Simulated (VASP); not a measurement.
# Y18HCO in VASP: single point with PBE

Aim: the single point of Y18HCO with PBE.

Program: VASP 6.6.1. These are calculated values, not measurements. Logs are shortened: lines on timing, memory, paths and dates and some standing lists are left out, and cuts for length are marked.

### Step 1. The cell of the first run

The cell holds a slab with vacuum, 21 atoms: a = 7.300 Å, b = 10.950 Å, c = 18.734 Å, α = 90.00°, β = 90.00°, γ = 60.00°.

### Step 2. Single point, PBE

INCAR reads:

```
SYSTEM = Y18HCO
  PREC = Accurate
  ENCUT = 520
  EDIFF = 1E-7
  ISMEAR = -1
  SIGMA = 0.05
  LREAL = Auto
  LASPH = .True.
  NELM = 80
  ALGO = Normal
  ISIF = 2
  LWAVE = .False.
  LCHARG = .False.
  GGA = PE
  NBANDS = 120
```

KPOINTS reads:

```
regular mesh
0
Gamma
  2 1 1
  0 0 0
```

POSCAR reads:

```
Y18HCO
1.0
    7.3000000000      0.0000000000      0.0000000000
    5.4750000000      9.4829780000      0.0000000000
    0.0000000000      0.0000000000     18.7341500000
Y C H O
18 1 1 1
Direct
    0.0000000000      0.0000000000      0.0533785000
    0.5000000000      0.0000000000      0.0533785000
    0.0000000000      0.3333333000      0.0533785000
    0.5000000000      0.3333333000      0.0533785000
    0.0000000000      0.6666667000      0.0533785000
    0.5000000000      0.6666667000      0.0533785000
   -0.1797420653      0.2210229253      0.1968942462
    0.3230937983      0.2234322165      0.1970173598
   -0.1785021053      0.5556698953      0.2022876635
    0.3155484817      0.5589995379      0.2042084090
   -0.1864794600      0.8890497015      0.2062839720
    0.3180041521      0.8964998659      0.2026907763
    0.0006662348     -0.0103499664      0.3462252947
    0.4781333516      0.0214837819      0.3677035869
   -0.0046389633      0.3313849917      0.3471354767
    0.5018149987      0.3284271310      0.3500740498
    0.0236286582      0.6296020919      0.3701855170
    0.4964206200      0.6737817081      0.3471372389
    0.3032935204      0.2521119080      0.4206220993
    0.3172198138      0.2220739121      0.4780790483
    0.1914664049      0.4051666316      0.4135933107
```

Potentials or basis: VASP PAW PBE potentials, release 64 (Y_sv, C, H, O).

On the command line:

```console
> cat potpaw_PBE.64/Y_sv/POTCAR potpaw_PBE.64/C/POTCAR potpaw_PBE.64/H/POTCAR potpaw_PBE.64/O/POTCAR > POTCAR
> mpirun -np 1 vasp_std > vasp.out
```

OUTCAR:

```text
SYSTEM = Y18HCO
   PREC = Accurate
   ENCUT = 520
   EDIFF = 1E-7
   ISMEAR = -1
   LREAL = Auto
   LASPH = .True.
   NELM = 80
   ISIF = 2
   GGA = PE

 ion  position               nearest neighbor table
   1  0.000  0.000  0.053-   7 3.41  12 3.44  11 3.63   5 3.65   3 3.65   6 3.65   4 3.65   2 3.65
                             2 3.65
   2  0.500  0.000  0.053-   8 3.43  11 3.48  12 3.52   6 3.65   4 3.65   5 3.65   3 3.65   1 3.65
                             1 3.65
   3  0.000  0.333  0.053-   8 3.38   7 3.48   9 3.50   1 3.65   2 3.65   4 3.65   4 3.65   6 3.65
                             5 3.65
   4  0.500  0.333  0.053-   7 3.37   8 3.45  10 3.55   2 3.65   1 3.65   3 3.65   3 3.65   5 3.65
                             6 3.65
   5  0.000  0.667  0.053-  10 3.46   9 3.54  11 3.56   1 3.65   2 3.65   6 3.65   6 3.65   4 3.65
                             3 3.65
   6  0.500  0.667  0.053-   9 3.45  12 3.55  10 3.57   2 3.65   1 3.65   5 3.65   5 3.65   3 3.65
                             4 3.65
   7  0.820  0.221  0.197-   4 3.37   1 3.41   3 3.48  16 3.51  15 3.54  13 3.56  12 3.60   8 3.62
                            11 3.66   9 3.67   8 3.68  10 3.70
   8  0.323  0.223  0.197-   3 3.38   2 3.43   4 3.45  15 3.49  16 3.57  12 3.60   7 3.62  11 3.63
                            10 3.65   9 3.65   7 3.68  14 3.73
   9  0.821  0.556  0.202-  18 3.41  15 3.45   6 3.45   3 3.50   5 3.54  11 3.62  10 3.63   8 3.65
                             7 3.67  10 3.68  12 3.70  17 3.73
  10  0.316  0.559  0.204-   5 3.46  18 3.49  16 3.50   4 3.55   6 3.57   9 3.63  17 3.63  11 3.64
                             8 3.65   9 3.68   7 3.70  12 3.70
  11  0.814  0.889  0.206-  13 3.38   2 3.48   5 3.56  12 3.58   9 3.62   8 3.63   1 3.63  10 3.64
                             7 3.66  14 3.70  12 3.72  17 3.94
  12  0.318  0.896  0.203-  13 3.36  18 3.43   1 3.44   2 3.52   6 3.55  11 3.58   7 3.60   8 3.60
                             9 3.70  10 3.70  11 3.72  14 3.79
  13  0.001  0.990  0.346-  12 3.36  11 3.38  18 3.54   7 3.56  14 3.67  16 3.68  14 3.69  15 3.72
                            17 3.89
  14  0.478  0.021  0.368-  19 2.40  16 3.47  15 3.48  13 3.67  13 3.69  11 3.70   8 3.73  18 3.76
                            12 3.79  17 4.15
  15  0.995  0.331  0.347-  21 2.33  19 2.40  17 3.40   9 3.45  14 3.48   8 3.49   7 3.54  16 3.62
                            16 3.68  18 3.70  13 3.72
  16  0.502  0.328  0.350-  21 2.31  19 2.40  17 3.42  14 3.47  10 3.50   7 3.51   8 3.57  15 3.62
                            13 3.68  15 3.68  18 3.76
  17  0.024  0.630  0.370-  21 2.28  15 3.40  16 3.42  10 3.63  18 3.66   9 3.73  18 3.74  13 3.89
                            11 3.94  14 4.15
  18  0.496  0.674  0.347-   9 3.41  12 3.43  10 3.49  13 3.54  17 3.66  15 3.70  17 3.74  14 3.76
                            16 3.76
  19  0.303  0.252  0.421-  20 1.12  21 1.46  15 2.40  16 2.40  14 2.40
  20  0.317  0.222  0.478-  19 1.12
  21  0.191  0.405  0.414-  19 1.46  17 2.28  16 2.31  15 2.33

  LATTYP: Found a simple monoclinic cell.
 ALAT       =     7.3000000000
 B/A-ratio  =     2.5663219178
 C/A-ratio  =     1.3228756325
 COS(beta)  =    -0.1889822398

  Lattice vectors:

 A1 = (   7.3000000000,   0.0000000000,   0.0000000000)
 A2 = (   0.0000000000,   0.0000000000, -18.7341500000)
 A3 = (  -1.8250000000,   9.4829780000,   0.0000000000)

Analysis of symmetry for initial positions (statically):
=====================================================================
 Subroutine PRICEL returns:
 Original cell was already a primitive cell.

 Routine SETGRP: Setting up the symmetry group for a
 simple monoclinic supercell.

 Subroutine GETGRP returns: Found  1 space group operations
 (whereof  1 operations were pure point group operations)
 out of a pool of  4 trial point group operations.

The static configuration has the point symmetry C_1 .

Analysis of symmetry for dynamics (positions and initial velocities):
=====================================================================
 Subroutine PRICEL returns:
 Original cell was already a primitive cell.

 Routine SETGRP: Setting up the symmetry group for a
 simple monoclinic supercell.

 Subroutine GETGRP returns: Found  1 space group operations
 (whereof  1 operations were pure point group operations)
 out of a pool of  4 trial point group operations.

The dynamic configuration has the point symmetry C_1 .

 Subroutine INISYM returns: Found  1 space group operations
 (whereof  1 operations are pure point group operations),
 and found     1 'primitive' translations

----------------------------------------------------------------------------------------

                                     Primitive cell

  volume of cell :    1296.8854

  direct lattice vectors                    reciprocal lattice vectors
     7.300000000  0.000000000  0.000000000     0.136986301 -0.079089079  0.000000000
     5.475000000  9.482978000  0.000000000     0.000000000  0.105452106  0.000000000
     0.000000000  0.000000000 18.734150000     0.000000000  0.000000000  0.053378456

  length of vectors
     7.300000000 10.949999852 18.734150000     0.158178157  0.105452106  0.053378456

  position of ions in fractional coordinates (direct lattice)
     0.000000000  0.000000000  0.053378500
     0.500000000  0.000000000  0.053378500
     0.000000000  0.333333300  0.053378500
     0.500000000  0.333333300  0.053378500
     0.000000000  0.666666700  0.053378500
     0.500000000  0.666666700  0.053378500
[... 13 lines left out ...]
     0.317219814  0.222073912  0.478079048
     0.191466405  0.405166632  0.413593311

  ion indices of the primitive-cell ions
   primitive index   ion index
                 1           1
                 2           2
                 3           3
                 4           4
                 5           5
                 6           6
[... 13 lines left out ...]
                20          20
                21          21

----------------------------------------------------------------------------------------

 KPOINTS: regular mesh

Automatic generation of k-mesh.
 Grid dimensions read from file:
 generate k-points for:    2    1    1

 Generating k-lattice:

  Cartesian coordinates                     Fractional coordinates (reciprocal lattice)
     0.068493151 -0.039544540  0.000000000     0.500000000  0.000000000  0.000000000
     0.000000000  0.105452106  0.000000000     0.000000000  1.000000000  0.000000000
     0.000000000  0.000000000  0.053378456     0.000000000  0.000000000  1.000000000

  Length of vectors
     0.079089078  0.105452106  0.053378456

  Shift w.r.t. Gamma in fractional coordinates (k-lattice)
     0.000000000  0.000000000  0.000000000

 Subroutine IBZKPT returns following result:
 ===========================================

 Found      2 irreducible k-points:

 Following reciprocal coordinates:
            Coordinates               Weight
  0.000000  0.000000  0.000000      1.000000
  0.500000  0.000000  0.000000      1.000000
   k-points           NKPTS =      2   k-points in BZ     NKDIM =      2   number of bands    NBANDS=    120
   number of dos      NEDOS =    301   number of ions     NIONS =     21
   total plane-waves  NPLWV = 635040
   dimension x,y,z NGX =    54 NGY =   84 NGZ =  140
   dimension x,y,z NGXF=   108 NGYF=  168 NGZF=  280
   ions per type =              18   1   1   1
   NGX,Y,Z   is equivalent  to a cutoff of  12.30, 12.75, 12.42 a.u.
   NGXF,Y,Z  is equivalent  to a cutoff of  24.60, 25.51, 24.85 a.u.
 SYSTEM =  Y18HCO
   PREC   = accura    normal or accurate (medium, high low for compatibility)
   ISTART =      0    job   : 0-new  1-cont  2-samecut
   ICHARG =      2    charge: 1-file 2-atom 10-const
   ISPIN  =      1    spin polarized calculation?
   LNONCOLLINEAR =      F non collinear calculations
   LSORBIT =      F    spin-orbit coupling
   LASPH  =      T    aspherical Exc in radial PAW
   ENCUT  =  520.0 eV  38.22 Ry    6.18 a.u.  13.57 20.36 34.83*2*pi/ulx,y,z
   NELM   =     80;   NELMIN=  2; NELMDL= -5     # of ELM steps
   EDIFF  = 0.1E-06   stopping-criterion for ELM
   LREAL  =      T    real-space projection
   EDIFFG = 0.1E-05   stopping-criterion for IOM
   NSW    =      0    number of steps for IOM
   IBRION =     -1    ionic relax: 0-MD 1-quasi-New 2-CG
   NFREE  =      0    steps in history (QN), initial steepest desc. (CG)
   ISIF   =      2    stress and relaxation
   ISYM   =      2    0-nonsym 1-usesym 2-fastsym
   POTIM  = 0.5000    time-step for ionic-motion
   TEBEG  =    0.0;   TEEND  =   0.0 temperature during run
   PSTRESS=    0.0 pullay stress
   NELECT =     209.0000    total number of electrons
   NUPDOWN=      -1.0000    fix difference up-down
   EMIN   =  10.00;   EMAX   =-10.00  energy-range for DOS
   EFERMI =   0.00;   METHOD = LEGACY
   ISMEAR =    -1;   SIGMA  =   0.05  broadening in eV -4-tet -1-fermi 0-gaus
   EFERMI_NEDOS =   21; number of points for ismear=-14 and -15
   IALGO  =     38    algorithm
   IMIX   =      4    mixing-type and parameters
     AMIX     =   0.40;   BMIX     =  1.00
     AMIX_MAG =   1.60;   BMIX_MAG =  1.00
  volume/ion in A,a.u.               =      61.76       416.75
  Fermi-wavevector in a.u.,A,eV,Ry     =   0.890888  1.683534 10.798689  0.793681
  Thomas-Fermi vector in A             =   2.012637
   LORBIT       =      0    0 simple, 1 ext, 2 COOP (PROOUT), +10 PAW based schemes
   GGA     = PE    functional components
   LHFCALC =     F    Hartree Fock is set to
   AEXX    =    0.0000 exact exchange contribution
   IVDW    =     0    specifies the selected vdW correction
   LEPSILON=     F    determine dielectric tensor
   LRPA    =     F    only Hartree local field effects (RPA)
 non-spin polarized calculation
  energy-cutoff  :      520.00
  volume of cell :     1296.89
 maximum number of plane-waves:     34955
   NGX = 27   NGY = 41   NGZ = 69

 number of electron     209.0000001 magnetization

 Free energy of the ion-electron system (eV)
  ---------------------------------------------------
  ext. energy  EPLUGINS =         0.00000000
  ---------------------------------------------------
  free energy    TOTEN  =      -129.06959763 eV

  energy without entropy =     -128.69186557  energy(sigma->0) =     -128.88073160

 E-fermi :  -0.1500     XC(G=0):  -5.3607

 val. band max:       -0.1691223591   @ k =   0.0000   0.0000   0.0000
 cond. band min:      -0.1379672990   @ k =   0.5000   0.0000   0.0000
 fundamental gap:      0.0311550601
 Fermi energy:        -0.1499663519

 k-point     1 :       0.0000    0.0000    0.0000
  band No.  band energies     occupation
      1     -43.4751      2.00000
      2     -43.2996      2.00000
      3     -43.2961      2.00000
      4     -43.2744      2.00000
      5     -43.2563      2.00000
      6     -43.2454      2.00000
[... 108 lines left out ...]
    115       0.4186      0.00002
    116       0.4836      0.00001

 k-point     2 :       0.5000    0.0000    0.0000
  band No.  band energies     occupation
      1     -43.4749      2.00000
      2     -43.2974      2.00000
      3     -43.2929      2.00000
      4     -43.2776      2.00000
      5     -43.2552      2.00000
      6     -43.2465      2.00000
[... 108 lines left out ...]
    115       0.3134      0.00019
    116       0.3383      0.00011
 [bands above 116 left out]

------------------------ aborting loop because EDIFF is reached ----------------------------------------

  FORCE on cell =-STRESS in cart. coord.  units (eV):
  Direction    XX          YY          ZZ          XY          YZ          ZX
  --------------------------------------------------------------------------------------
  -------------------------------------------------------------------------------------
  Total       -2.5949713     -9.3937996     -0.1934980     -0.7149060      0.0467884      0.0519859
  in kB       -3.2058379    -11.6051371     -0.2390482     -0.8831976      0.0578026      0.0642236
  external PRESSURE =      -5.0166744 kB  Pullay stress =       0.0000000 kB

 VOLUME and BASIS-vectors are now :
 -----------------------------------------------------------------------------
  energy-cutoff  :      520.00
  volume of cell :     1296.89
      direct lattice vectors                 reciprocal lattice vectors
     7.300000000  0.000000000  0.000000000     0.136986301 -0.079089079  0.000000000
     5.475000000  9.482978000  0.000000000     0.000000000  0.105452106  0.000000000
     0.000000000  0.000000000 18.734150000     0.000000000  0.000000000  0.053378456

 POSITION                                       TOTAL-FORCE (eV/Angst)
 -----------------------------------------------------------------------------------
      0.00000      0.00000      1.00000        -0.056926     -0.079481      0.096181
      3.65000      0.00000      1.00000         0.033143     -0.097018     -0.018648
      1.82500      3.16099      1.00000        -0.008570      0.037281     -0.035926
      5.47500      3.16099      1.00000        -0.005543      0.065593     -0.076060
      3.65000      6.32199      1.00000         0.017138      0.050709     -0.056096
      7.30000      6.32199      1.00000         0.014198      0.012155      0.118682
[... 13 lines left out ...]
      3.53156      2.10592      8.95640         0.000035      0.002880      0.005358
      3.61599      3.84219      7.74832         0.000738      0.152295     -0.021647
 -----------------------------------------------------------------------------------
    total drift:                               -0.002762     -0.000736     -0.005286

  FREE ENERGIE OF THE ION-ELECTRON SYSTEM (eV)
  ---------------------------------------------------
  free  energy   TOTEN  =      -129.0695976270 eV

  energy  without entropy=     -128.6918655668  energy(sigma->0) =     -128.88073160
```

Wall time 26 min (1 thread of Intel Xeon Platinum 8488C (Sapphire Rapids), shared host); peak memory 1.3 GiB.

Results:

```
Free energy            : -129.0696 eV
Largest force          : 0.160 eV/Å
Band gap on the k mesh : zero (an odd number of electrons rules out a gap without spin polarisation)
```

Forces on the atoms (eV/Å):
```
Y   -0.057 -0.079  0.096
Y    0.033 -0.097 -0.019
Y   -0.009  0.037 -0.036
Y   -0.006  0.066 -0.076
Y    0.017  0.051 -0.056
Y    0.014  0.012  0.119
Y   -0.001  0.000 -0.001
Y    0.002  0.000 -0.001
Y    0.001  0.000  0.001
Y   -0.001 -0.002 -0.002
Y   -0.001  0.001 -0.001
Y    0.000  0.000 -0.001
Y   -0.003  0.002 -0.009
Y    0.000 -0.011 -0.004
Y   -0.038  0.006 -0.020
Y    0.035  0.006 -0.016
Y    0.004 -0.003 -0.004
Y    0.003  0.007 -0.008
C    0.004 -0.150  0.054
H    0.000  0.003  0.005
O    0.001  0.152 -0.022
```

Levels at points of the mesh, in eV from the Fermi level:
| k point | band 102 | band 103 | band 104 | band 105 | band 106 | band 107 |
| --- | --- | --- | --- | --- | --- | --- |
| (0.00, 0.00, 0.00) | -0.17 | -0.15 | -0.11 | -0.04 | -0.02 | 0.10 |
| (0.50, 0.00, 0.00) | -0.08 | -0.04 | 0.01 | 0.03 | 0.04 | 0.06 |

Caveat: the k points lie up to 0.60 Å⁻¹ apart, too coarse for converged energies and pressures of a metal; there is no dipole correction, which matters where the two faces differ.

The gap in the log of VASP goes by the Fermi energy; the results here count the filled bands.